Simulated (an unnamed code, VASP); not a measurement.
**Cross-check of ZnSe between VASP and the unnamed code**

One calculation is typed for both programs; each brings its own data sets. How far apart do they land? The structure shown is the end of the unnamed-code relaxation below.

Method: plane waves, with VASP 6.6.1 beside it; PBEsol, in the unnamed code.

### Step 1. The structure

The structure is tetragonal, space group I-4m2 (No. 119). Conventional cell: a = 4.014 Å, b = 4.014 Å, c = 5.521 Å, α = 90.00°, β = 90.00°, γ = 90.00°. Nearest to Se lie 4 Zn at 2.44 Å. Zn has 4 Se at 2.44 Å nearest. Farther neighbours and most contacts between anions are not listed.

### Step 2. The unnamed code: relaxation, PBEsol

The unnamed code runs on its PAW soft_1 files.

This run makes the geometry at which the two programs are then compared.

File input.yaml:

```yaml
crystal:
  lattice:
    - [4.00325268, 0.0, 0.0]
    - [0.0, 4.00325268, 0.0]
    - [0.0, 0.0, 5.52062224]
  atoms:
    - { symbol: Se, position: [0.5, 0.0, 0.75] }
    - { symbol: Se, position: [0.0, 0.5, 0.25] }
    - { symbol: Zn, position: [0.0, 0.0, 0.0] }
    - { symbol: Zn, position: [0.5, 0.5, 0.5] }
kpoints:
  mp_grid: { grid: [7, 7, 5] }
scf:
  occupations: { method: fermi_dirac, width: 0.02 }
hamiltonian:
  xc: pbesol
  pseudopotentials: { kind: paw, paw: { folder: soft_1 }, xc_functional: pbe }
basis:
  ecutwfc: 600
output:
  forces: true
  stress: true
  write_density: true
  write_potential: true
  elf: true
  volumetric_format: npy
relax:
  f_tol: 0.005
  max_steps: 70
  cell: { stress_tol: 0.02, p_target: 0, fix: [c, alpha, beta, gamma] }
```

Command:

```sh
$ dft run input.yaml --threads 4 --pin off --max-ram 10240MiB --backend cpu --events-out ev --progress --plain --runs-dir out
```

Numbers of over 12 decimals in the logs are rounded to 6 here.

The program printed:

```text
Engine: dft, x86_64-unknown-linux-gnu
Pseudopotentials: kind: paw
Pseudopotential: Se, paw, valence charge 16, recommended cutoff 420 eV (normal), soft_1/Se.paw
Pseudopotential: Zn, paw, valence charge 12, recommended cutoff 420 eV (normal), soft_1/Zn.paw
Functional definition: PBEsol
  exchange = pbesol_x
  correlation = pbesol_c
Crystal: 4 atoms, lattice volume = 88.474 Å³
Basis set: ecut = 600 eV, 2935 PW (Γ), exchange–correlation on 64×64×90 points (8 copies of the dense FFT grid, shifted against one another)
Bands: 34, of which v1, the nominal top of the filled ones, is band 28 counted from 1 (27 counted from 0)
Symmetry: 16 space group operations
Space group: I-4m2 (ITA 119), of the structure as read, at distance tolerance 4.5e-5 Å
k-points: 30 of 245 (time reversal used)
Non-local potential: Se, projectors of the file, l = 0: 2, l = 1: 2, l = 2: 3, l = 3: 1
Non-local potential: Zn, projectors of the file, l = 0: 2, l = 1: 2, l = 2: 3, l = 3: 1
PAW form: soft (Blöchl's): semilocal exchange-correlation on the pseudo side does not see the compensation charge
PAW frozen core: Se, regenerated for the run's functional, and the local potential with it (the file was generated under x = pbe(κ = 0.804, μ = 0.219515), c = pbe(β = 0.066725))
PAW frozen core: Zn, regenerated for the run's functional, and the local potential with it (the file was generated under x = pbe(κ = 0.804, μ = 0.219515), c = pbe(β = 0.066725))
PAW one-centre angular grid: Se, 590 points (default); XC on 64 Gauss nodes
PAW one-centre angular grid: Zn, 590 points (default); XC on 64 Gauss nodes
Initial density: superposition of atomic densities (chi_scale 0.1, normalization cell, long waves kept (reshape's long-wave potential 0.00 eV rms))
Initial wavefunctions: pseudopotential atomic-orbital guess
Functional: x = pbesol(κ = 0.804, μ = 0.123457), c = pbesol(β = 0.046)
SCF iter   1: F=—  HF=-17413.616281 eV  |F-HF|=—  |Δ(HF+E_count)|=         —  Δρ=6.10e-2  dr2=2.05e0  ethr=3.10e-3  ⟨swp⟩=6.2  Hψ=4376  notcnv=0
preconditioner: auto → Resta (q_TF=auto, 2.528 Å⁻¹)  ε∞=4.9  [insulator: Δε(μ)=1.136 eV  Ē_g=12.048 eV  σ=0.020 eV  W_gap=1.00  n_scr=28 (ndim 8)  ℏωp=23.7 eV  f_vac=0.044  D(μ)=0.00/eV (n_scr^D=0)  ε∞_Penn≈4.9]
SCF iter   2: F=—  HF=-17413.040969 eV  |F-HF|=—  |Δ(HF+E_count)|=   5.75e-1  Δρ=1.77e-2  dr2=1.94e-1  ethr=3.10e-3  ⟨swp⟩=2.1  Hψ=1868  notcnv=0  defer=54
SCF iter   3: F=—  HF=-17412.939296 eV  |F-HF|=—  |Δ(HF+E_count)|=   1.02e-1  Δρ=1.19e-2  dr2=9.20e-2  ethr=3.47e-4  ⟨swp⟩=2.0  Hψ=1866  notcnv=0  defer=54
SCF iter   4: F=—  HF=-17412.926165 eV  |F-HF|=—  |Δ(HF+E_count)|=   1.31e-2  Δρ=5.32e-3  dr2=1.43e-2  ethr=1.64e-4  ⟨swp⟩=2.3  Hψ=1582  notcnv=0  defer=54
SCF iter   5: F=—  HF=-17412.930974 eV  |F-HF|=—  |Δ(HF+E_count)|=   4.81e-3  Δρ=1.00e-3  dr2=1.08e-3  ethr=2.55e-5  ⟨swp⟩=2.1  Hψ=1965  notcnv=0  defer=55
SCF iter   6: F=—  HF=-17412.929897 eV  |F-HF|=—  |Δ(HF+E_count)|=   1.08e-3  Δρ=7.63e-4  dr2=3.16e-4  ethr=1.92e-6  ⟨swp⟩=2.0  Hψ=1851  notcnv=0  defer=55
SCF iter   7: F=—  HF=-17412.930080 eV  |F-HF|=—  |Δ(HF+E_count)|=   1.83e-4  Δρ=1.53e-4  dr2=2.96e-5  ethr=5.65e-7  ⟨swp⟩=2.0  Hψ=1428  notcnv=0  defer=55
SCF iter   8: F=—  HF=-17412.930105 eV  |F-HF|=—  |Δ(HF+E_count)|=   2.56e-5  Δρ=3.63e-5  dr2=1.08e-6  ethr=5.28e-8  ⟨swp⟩=2.0  Hψ=1805  notcnv=0  defer=55
SCF iter   9: F=-17412.930107 eV  HF=-17412.930107 eV  |F-HF|=1.37e-8  |Δ(HF+E_count)|=   1.96e-6  Δρ=5.68e-6  dr2=1.82e-8  ethr=1.79e-10  ⟨swp⟩=7.0  Hψ=6914  notcnv=0
SCF 1 converged in 9 iterations: F = -17412.930107 eV  dr2 = 1.82e-8
  greatest PAW one-centre occupation: 1.000 electrons in one spin orbital (limit 2), on the Se atom at site 1 (counted from 0), in its partial waves of l = 2
relax step   1: F+E_penalty+E_count = -17412.93010718 eV  Δ(F+E_penalty+E_count) = +0.000e0 eV  max|allowed force component| = 2.060e-18 eV/Å  Δτ_max = 0.0000 Å  P = +0.679 GPa  Ω = 88.474 Å³  fix = [c, alpha, beta, gamma]  reactions: c +1.234 GPa  (9 SCF iters, dr2 threshold 1.00e-7 eV, accepted)
[...]
relax step   2: F+E_penalty+E_count = -17412.93065453 eV  Δ(F+E_penalty+E_count) = -5.473e-4 eV  max|allowed force component| = 5.497e-17 eV/Å  Δτ_max = 0.0000 Å  P = +0.406 GPa  Ω = 88.829 Å³  energy of the carried Pulay correction = -1.258e-5 eV  fix = [c, alpha, beta, gamma]  reactions: c +1.007 GPa  (4 SCF iters, dr2 threshold 4.00e-7 eV, accepted)
[...]
relax step   3: F+E_penalty+E_count = -17412.93069219 eV  Δ(F+E_penalty+E_count) = -3.766e-5 eV  max|allowed force component| = 2.168e-17 eV/Å  Δτ_max = 0.0000 Å  P = +0.309 GPa  Ω = 88.956 Å³  energy of the carried Pulay correction = -1.709e-5 eV  fix = [c, alpha, beta, gamma]  reactions: c +0.926 GPa  (5 SCF iters, dr2 threshold 2.79e-8 eV, accepted)
[...]
relax step   4: F+E_penalty+E_count = -17412.93070874 eV  Δ(F+E_penalty+E_count) = -1.656e-5 eV  max|allowed force component| = 4.142e-17 eV/Å  Δτ_max = 0.0000 Å  P = +0.309 GPa  Ω = 88.956 Å³  fix = [c, alpha, beta, gamma]  reactions: c +0.926 GPa  stress off target by 4.33e-4 GPa on what of the cell is left free  SCF on the basis re-selected at this cell (its energy is not comparable with the rows above)  (7 SCF iters)
basis re-selected at this cell: Δ(F+E_penalty+E_count) = -1.656e-5 eV, ΔP = +0.000 GPa vs the last step (what re-selecting the basis moved, of the pressure what is left beyond the Pulay correction that the steps carried, after the strain that the cell walked since its last selection, with what the two solves' SCF thresholds leave and, on support functions, any second-order correction that the steps lacked; it is no measure of the basis error at this ecutwfc). The dense FFT grid was sized anew with the basis: this SCF ran on 36×36×45 points, the steps before it on 32×32×45, so part of this shift can come from that change (see relax.cell in the input reference). [rest of the remark cut]
SCF converged after 7 iterations
Free energy (F): -17412.930709 eV
Harris-Foulkes:  -17412.930709 eV  (|F-HF|=3.64e-12)
Internal energy: -17412.930709 eV  (E = F + TS)
E sigma→0 (E₀):  -17412.930709 eV
Fermi energy:    7.380542 eV
--- Per-component energies (eV) ---
  E_band       = -772.031668
  E_kinetic    = 517.433337
  E_local      = -9614.884788  (includes V_loc(G=0)·N_el)
  E_nonlocal   = 938.784558
  E_hartree    = 4445.363902
  E_xc         = -324.618704
  E_vxc        = -283.370785  (∫ρ·V_xc dr)
  E_paw        = -7894.212501  (= ΣΔE_a)
  E_vpaw       = -1220.721965  (= ΣTr[D̂ρ^β])
  E_aug_tail   = 0.000015  (compensation charges beyond the density's cutoff)
  E_ewald      = -5484.408142
  E_core_change = 3.611615  (= ΣΔE_core)
  E_smearing   = -0.000000  (= −TS)
  E_closure    = 0.000000  (closes the sum)
  Σ components = -17412.930709   (vs F -17412.930709, Δ=0.00e0)
--- Forces (eV/Å), atoms counted from 1 ---
  atom   1  Se    -0.00000000     0.00000000     0.00000000
  atom   2  Se     0.00000000     0.00000000    -0.00000000
  atom   3  Zn    -0.00000000    -0.00000000     0.00000000
  atom   4  Zn    -0.00000000    -0.00000000     0.00000000
  max |Σ_I F_I| component: 7.42e-17 eV/Å
--- Stress (GPa, compression-positive) ---
        0.000433       0.000000       0.000000
        0.000000       0.000433       0.000000
        0.000000       0.000000       0.925764
  P = ⅓ Tr σ = 0.3089 GPa (3.089 kbar)
--- Band table (eV; the first three rows and the last of 30) ---
  k-point 0: bands = [... 24 lower, 4.3315, 6.6875, 6.6875, 6.7868, 7.9740, 9.4324, 9.9198, 12.4569, ... 2 higher]
  k-point 1: bands = [... 24 lower, 4.5110, 5.7497, 6.3784, 6.3784, 9.1063, 9.5918, 10.1632, 11.8762, ... 2 higher]
  k-point 2: bands = [... 24 lower, 5.0062, 5.0062, 5.6990, 5.6990, 10.0790, 10.4071, 10.6626, 10.9039, ... 2 higher]
  k-point 29: bands = [... 24 lower, 3.5360, 3.7600, 4.3559, 4.5051, 11.1850, 11.7883, 12.0719, 12.6497, ... 2 higher]
--- Relaxed structure (3 steps of the walk, 3 accepted, 1 SCFs on fresh bases) ---
  F+E_penalty+E_count = -17412.93070874 eV   max|allowed force component| = 4.142e-17 eV/Å   (the final SCF, on the basis selected at the relaxed cell)
  cell:  # Å, volume = 88.9561 Å³
    - [4.014153, 0, 0]
    - [0, 4.014153, 0]
    - [0, 0, 5.52062224]
  atoms:
    - { symbol: Se, position: [0.5, 0, 0.750000] }
    - { symbol: Se, position: [0, 0.5, 0.250000] }
    - { symbol: Zn, position: [0, 0, 0] }
    - { symbol: Zn, position: [0.5, 0.5, 0.500000] }
```

Together with a second run for the bands (not shown), it took 27 s on 4 threads of Intel Xeon Platinum 8259CL at 2.50GHz (Skylake/Cascade Lake), shared host.

### Step 3. VASP: single point, PBEsol, pair 1

The same cell, functional, mesh and smearing now go to VASP, with its own data sets.

Lines of VASP's logs that name or quote its potential files are left out.

File INCAR:

```
SYSTEM = ZnSe
PREC = Accurate
ENCUT = 500
EDIFF = 1E-06
NELM = 120
ISMEAR = -1
SIGMA = 0.02
LREAL = .FALSE.
ALGO = Normal
GGA = PS
NBANDS = 24
LORBIT = 11
LWAVE = .FALSE.
LCHARG = .FALSE.
ISIF = 2
LASPH = .TRUE.
GGA_COMPAT = .FALSE.
EFERMI = MIDGAP
KPAR = 2
```

File POSCAR:

```
ZnSe
1.0
    4.0141528752      0.0000000000      0.0000000000
    0.0000000000      4.0141528752      0.0000000000
    0.0000000000      0.0000000000      5.5206222400
Se Zn
2 2
Direct
    0.5000000000      0.0000000000      0.7500000000
    0.0000000000      0.5000000000      0.2500000000
    0.0000000000      0.0000000000      0.0000000000
    0.5000000000      0.5000000000      0.5000000000
```

File KPOINTS:

```
Automatic mesh
0
Gamma
7 7 5
0 0 0
```

Potentials, in the order of the species: Se and Zn (PBE family, release 64).

Command:

```sh
$ mpirun -np 2 vasp_std
```

The program printed:

```text
[banner, memory and clock lines left out]
running    2 mpi-ranks, on    1 nodes
 distrk:  each k-point on    1 cores,    2 groups
 distr:  one band on    1 cores,    1 groups

 POSCAR found type information on POSCAR SeZn
 POSCAR found :  2 types and       4 ions
|                                                                             |
|               ----> ADVICE to this user running VASP <----                  |
|                                                                             |
|     You enforced a specific xc type in the INCAR file but a different       |
|     [... a line on the potential file left out ...]
|     I HOPE YOU KNOW WHAT YOU ARE DOING!                                     |
|                                                                             |

 LDA part: xc-table for (Slater+PW92), standard interpolation
 POSCAR, INCAR and KPOINTS ok, starting setup
 FFT: planning ... GRIDC
 FFT: planning ... GRID_SOFT
 FFT: planning ... GRID
 WAVECAR not read
 entering main loop
       N       E                     dE             d eps       ncg     rms          rms(c)
DAV:   1     0.221368247385E+03    0.22137E+03   -0.16997E+04  1440   0.168E+03
DAV:   2     0.443856025890E+01   -0.21693E+03   -0.21016E+03  1528   0.342E+02
DAV:   3    -0.138672617123E+02   -0.18306E+02   -0.18225E+02  1816   0.101E+02
DAV:   4    -0.141495946881E+02   -0.28233E+00   -0.28224E+00  1640   0.132E+01
DAV:   5    -0.141516810090E+02   -0.20863E-02   -0.20862E-02  1752   0.106E+00    0.689E+00
DAV:   6    -0.135599623553E+02    0.59172E+00   -0.16615E+00  1848   0.366E+01    0.530E+00
DAV:   7    -0.135451139259E+02    0.14848E-01   -0.83162E-01  1624   0.580E+00    0.222E+00
DAV:   8    -0.135408739399E+02    0.42400E-02   -0.16088E-02  1688   0.179E+00    0.654E-01
DAV:   9    -0.135401707295E+02    0.70321E-03   -0.52410E-03  1792   0.136E+00    0.105E-01
DAV:  10    -0.135401945348E+02   -0.23805E-04   -0.59543E-04  1768   0.348E-01    0.525E-02
DAV:  11    -0.135402575799E+02   -0.63045E-04   -0.16811E-04  1672   0.109E-01    0.124E-02
DAV:  12    -0.135402547700E+02    0.28098E-05   -0.52979E-05  2016   0.134E-01    0.417E-03
DAV:  13    -0.135402552175E+02   -0.44751E-06   -0.63621E-06  1640   0.346E-02
   1 F= -.13540255E+02 E0= -.13540255E+02  d E =-.110171E-14
```

Parts of OUTCAR (step 3):

```text
ion  position               nearest neighbor table
   1  0.500  0.000  0.750-   3 2.44   4 2.44   4 2.44   3 2.44
   2  0.000  0.500  0.250-   3 2.44   4 2.44   3 2.44   4 2.44
   3  0.000  0.000  0.000-   1 2.44   2 2.44   2 2.44   1 2.44
   4  0.500  0.500  0.500-   1 2.44   2 2.44   1 2.44   2 2.44

  LATTYP: Found a simple tetragonal cell.
 ALAT       =     4.0141528752
 C/A-ratio  =     1.3752894849

 Subroutine GETGRP returns: Found  8 space group operations
 (whereof  8 operations were pure point group operations)

The static configuration has the point symmetry D_2d.

 Found     30 irreducible k-points:

   k-points           NKPTS =     30   k-points in BZ     NKDIM =     30   number of bands    NBANDS=     24

   dimension x,y,z NGX =    30 NGY =   30 NGZ =   40
   dimension x,y,z NGXF=    60 NGYF=   60 NGZF=   80

   ENCUT  =  500.0 eV  36.75 Ry    6.06 a.u.   7.32  7.32 10.07*2*pi/ulx,y,z

   NELECT =      36.0000    total number of electrons

 k-points in reciprocal lattice and weights: Automatic mesh
   0.00000000  0.00000000  0.00000000       0.004
   0.14285714  0.00000000  0.00000000       0.016
   0.28571429  0.00000000  0.00000000       0.016
   0.42857143  0.00000000  0.00000000       0.016
   0.14285714  0.14285714  0.00000000       0.016
   0.28571429  0.14285714  0.00000000       0.033
   0.42857143  0.14285714  0.00000000       0.033
   0.28571429  0.28571429  0.00000000       0.016
   0.42857143  0.28571429  0.00000000       0.033
[...]
0.42857143  0.28571429  0.40000000       0.065
   0.42857143  0.42857143  0.40000000       0.033

 average (electrostatic) potential at core
       1 -55.7835       2 -55.7835       3 -36.7902       4 -36.7902

 E-fermi :   2.3500

 k-point     1 :       0.0000    0.0000    0.0000
  band No.  band energies     occupation
    ...
     14      -0.7058      2.00000
     15      -0.7058      2.00000
     16       1.6540      2.00000
     17       1.6540      2.00000
     18       1.7529      2.00000
     19       2.9470      0.00000
     20       4.3894      0.00000
     21       4.8777      0.00000
     22       7.4104      0.00000
     23       7.4194      0.00000
    ...

 k-point     2 :       0.1429    0.0000    0.0000
  band No.  band energies     occupation
    ...
     14      -1.1594      2.00000
     15      -0.5651      2.00000
     16       0.5001      2.00000
     17       1.4172      2.00000
     18       1.5819      2.00000
     19       3.9467      0.00000
     20       4.7049      0.00000
     21       5.6825      0.00000
     22       7.2477      0.00000
     23       7.5581      0.00000
    ...

 k-point     3 :       0.2857    0.0000    0.0000
  band No.  band energies     occupation
    ...
     14      -1.5879      2.00000
     15      -0.9572      2.00000
     16      -0.1786      2.00000
     17       0.5592      2.00000
     18       1.3410      2.00000
     19       5.0022      0.00000
     20       5.1230      0.00000
     21       7.3205      0.00000
     22       7.5400      0.00000
     23       7.9476      0.00000
    ...

  Total        0.1428739      0.1428739      0.6519248      0.0000000      0.0000000      0.0000000
  in kB        2.5732830      2.5732830     11.7417338      0.0000000      0.0000000      0.0000000
  external PRESSURE =       5.6294333 kB  Pullay stress =       0.0000000 kB

  energy-cutoff  :      500.00
  volume of cell :       88.96
      direct lattice vectors                 reciprocal lattice vectors
     4.014152875  0.000000000  0.000000000     0.249118564  0.000000000  0.000000000
     0.000000000  4.014152875  0.000000000     0.000000000  0.249118564  0.000000000
     0.000000000  0.000000000  5.520622240     0.000000000  0.000000000  0.181139001

 POSITION                                       TOTAL-FORCE (eV/Angst)
 -----------------------------------------------------------------------------------
      2.00708      0.00000      4.14047         0.000000     -0.000000     -0.000000
      0.00000      2.00708      1.38016         0.000000     -0.000000      0.000000
      0.00000      0.00000      0.00000         0.000000      0.000000     -0.000000
      2.00708      2.00708      2.76031        -0.000000     -0.000000      0.000000
 -----------------------------------------------------------------------------------
    total drift:                                0.000000      0.000000      0.000000

  FREE ENERGIE OF THE ION-ELECTRON SYSTEM (eV)
  ---------------------------------------------------
  free  energy   TOTEN  =       -13.5402552175 eV

  energy  without entropy=      -13.5402552175  energy(sigma->0) =      -13.54025522

 total charge
# of ion       s       p       d       tot
------------------------------------------
    1        1.437   2.424   0.033   3.894
    2        1.437   2.424   0.033   3.894
    3        0.543   0.468   9.786  10.798
    4        0.543   0.468   9.786  10.798
--------------------------------------------------
tot          3.961   5.784  19.638  29.383

[... 3 further parts left out ...]
```

The run ends at a pressure of 0.56 GPa.

### Step 4. Side by side

Known differences besides the potentials themselves: the data sets hold 56 valence electrons in the unnamed code (on its PAW soft_1 files) and 36 in VASP; the cutoff is 600 eV in the unnamed code and 500 eV in VASP; the unnamed code makes its cores anew for this functional, VASP keeps those of its PBE data sets; the unnamed code's pressure holds a Pulay correction, VASP's none. Total energies have different zeros and are not compared.

Compared:

```tsv
quantity	unnamed code	VASP	difference
pressure (GPa)	0.31	0.56	-0.25
gap on the k mesh (eV)	1.187	1.194	-0.007
```

A gap on the mesh is an upper bound, since the band edges may lie between its points.

### Step 5. The unnamed code: relaxation, PBEsol

This run makes the geometry at which the two programs are then compared. The cell compared in this pair holds 88.73 Å³, against 88.96 Å³ for the pair before.

The structure compared here is the end of the unnamed-code relaxation.

input.yaml, as its differences from that of step 2:

```diff
@@ -2,5 +2,5 @@
   lattice:
-    - [4.00325268, 0.0, 0.0]
-    - [0.0, 4.00325268, 0.0]
-    - [0.0, 0.0, 5.52062224]
+    - [4.01321102, 0.0, 0.0]
+    - [0.0, 4.01321102, 0.0]
+    - [0.0, 0.0, 5.46428936]
   atoms:
```

Command:

```sh
$ dft run input.yaml --threads 4 --pin off --max-ram 10240MiB --backend cpu --events-out ev --progress --plain --runs-dir out
```

The program printed:

```text
[...]
Crystal: 4 atoms, lattice volume = 88.007 Å³
Basis set: ecut = 600 eV, 2937 PW (Γ), exchange–correlation on 72×72×90 points (8 copies of the dense FFT grid, shifted against one another)
Bands: 34, of which v1, the nominal top of the filled ones, is band 28 counted from 1 (27 counted from 0)
Symmetry: 16 space group operations
[...]
k-points: 30 of 245 (time reversal used)
[...]
--- Relaxed structure (3 steps of the walk, 3 accepted, 1 SCFs on fresh bases) ---
[...]
cell:  # Å, volume = 88.7315 Å³
    - [4.029694, 0.0, 0]
    - [0.0, 4.029694, 0]
    - [0, 0, 5.46428936]
  atoms:
    - { symbol: Se, position: [0.5, 0, 0.750000] }
    - { symbol: Se, position: [0, 0.5, 0.25] }
    - { symbol: Zn, position: [0, 0, 0.0] }
    - { symbol: Zn, position: [0.5, 0.5, 0.5] }
[key lines of the parts left out:]
SCF converged after 7 iterations
Free energy (F): -17412.924196 eV
Fermi energy:    7.432987 eV
P = ⅓ Tr σ = 0.4556 GPa (4.556 kbar)
```

Together with a second run for the bands (not shown), it took 30 s on 4 threads of Intel Xeon Platinum 8259CL at 2.50GHz (Skylake/Cascade Lake), shared host.

[end of part 1 of 2]

[Lines on the potential files, build, host, timing and source positions are cut from VASP's logs without a mark.]

[Logs are printed without paths, hosts, clocks, repeated set-up lines and the standing remarks that a program may print on its own settings, such as how far it seeks lower states.]

[Hosts, paths, dates, database ids (printed as entryN), source tags and the programs' standing remarks are cut or masked in the printed files.]

[VASP runs that did not converge can be left out without a line of their own.]
